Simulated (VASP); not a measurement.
Calculation: PBEsol GGA, VASP's PBE PAW potentials (set 64) (plane waves; VASP).

The input files of a VASP run:

### KPOINTS
```
Automatic
0
Gamma
8 8 4
0 0 0
```

INCAR:
```
NELM = 100   # most electronic steps
LASPH = T
PREC = Accurate
ISIF = 2   # forces and stress, cell fixed
LCHARG = F
ENCUT = 480
SYSTEM = HfS2
EDIFF = 1E-7
LMAXMIX = 6
ISMEAR = 0   # Gaussian
LREAL = F   # projection in real space or not
SIGMA = 0.05   # width (eV)
LWAVE = F
GGA = PS   # PBEsol
ALGO = Normal
```

**POSCAR**
```
HfS2
1
    1.7943541318    -3.1079123147    -0.0000000000
    1.7943541318     3.1079123147     0.0000000000
   -0.0000000000     0.0000000000     5.9074480166
Hf S
1 2
Direct
  0.0000000000   0.0000000000   1.0000000000
  0.3333330000   0.6666670000   0.2447732326
  0.6666670000   0.3333330000   0.7552267674
```

POTCAR, in this order: Hf_pv S (PBE.64 set). Program: vasp_std.

What VASP printed:

OSZICAR:
```
       N       E                     dE             d eps       ncg     rms          rms(c)
DAV:   1     0.897351796308E+02    0.89735E+02   -0.10644E+04  1058   0.122E+03
DAV:   2    -0.203332410763E+02   -0.11007E+03   -0.10730E+03  1351   0.250E+02
DAV:   3    -0.256149763757E+02   -0.52817E+01   -0.52723E+01  1463   0.499E+01
DAV:   4    -0.256808199108E+02   -0.65844E-01   -0.65819E-01  1414   0.640E+00
DAV:   5    -0.256822491732E+02   -0.14293E-02   -0.14291E-02  1487   0.868E-01    0.527E+01
DAV:   6    -0.241863795956E+02    0.14959E+01   -0.48487E+00  1274   0.112E+01    0.383E+01
DAV:   7    -0.241242427671E+02    0.62137E-01   -0.16913E+00  1400   0.823E+00    0.336E+00
DAV:   8    -0.240665733583E+02    0.57669E-01   -0.26544E-01  1260   0.337E+00    0.196E+00
DAV:   9    -0.240635392227E+02    0.30341E-02   -0.33962E-02  1479   0.116E+00    0.804E-01
DAV:  10    -0.240635539263E+02   -0.14704E-04   -0.28097E-03  1386   0.319E-01    0.317E-01
DAV:  11    -0.240636353039E+02   -0.81378E-04   -0.66501E-04  1407   0.154E-01    0.405E-01
DAV:  12    -0.240635753833E+02    0.59921E-04   -0.22722E-04  1309   0.851E-02    0.663E-02
DAV:  13    -0.240635765140E+02   -0.11307E-05   -0.11416E-05  1538   0.248E-02    0.541E-03
DAV:  14    -0.240635767443E+02   -0.23032E-06   -0.71638E-07  1428   0.565E-03    0.234E-03
DAV:  15    -0.240635767386E+02    0.57441E-08   -0.56995E-08  1092   0.180E-03
   1 F= -.24063577E+02 E0= -.24063577E+02  d E =-.542244E-16
```

### OUTCAR
```
------------------------ aborting loop because EDIFF is reached ----------------------------------------
  FORCE on cell =-STRESS in cart. coord.  units (eV):
  Direction    XX          YY          ZZ          XY          YZ          ZX
  --------------------------------------------------------------------------------------
  Total       -0.0101784     -0.0101784      0.0400476     -0.0000000      0.0000000      0.0000000
  in kB       -0.2475046     -0.2475045      0.9738243     -0.0000000      0.0000000      0.0000000
  external PRESSURE =       0.1596051 kB  Pullay stress =       0.0000000 kB
  volume of cell :       65.89
      direct lattice vectors                 reciprocal lattice vectors
     1.794354132 -3.107912315  0.000000000     0.278651795 -0.160879700  0.000000000
     1.794354132  3.107912315  0.000000000     0.278651795  0.160879700  0.000000000
     0.000000000  0.000000000  5.907448017     0.000000000  0.000000000  0.169277833
  FREE ENERGIE OF THE ION-ELECTRON SYSTEM (eV)
  ---------------------------------------------------
  free  energy   TOTEN  =       -24.0635767386 eV

  energy  without entropy=      -24.0635767386  energy(sigma->0) =      -24.06357674
```
(Selected blocks of OUTCAR.)

Without a dispersion term in the relaxation, distances and binding between the weakly bound layers, chains or molecules are unreliable, and so is what depends on them.

The compound is HfS2 in the 1T layered structure. It was relaxed first.
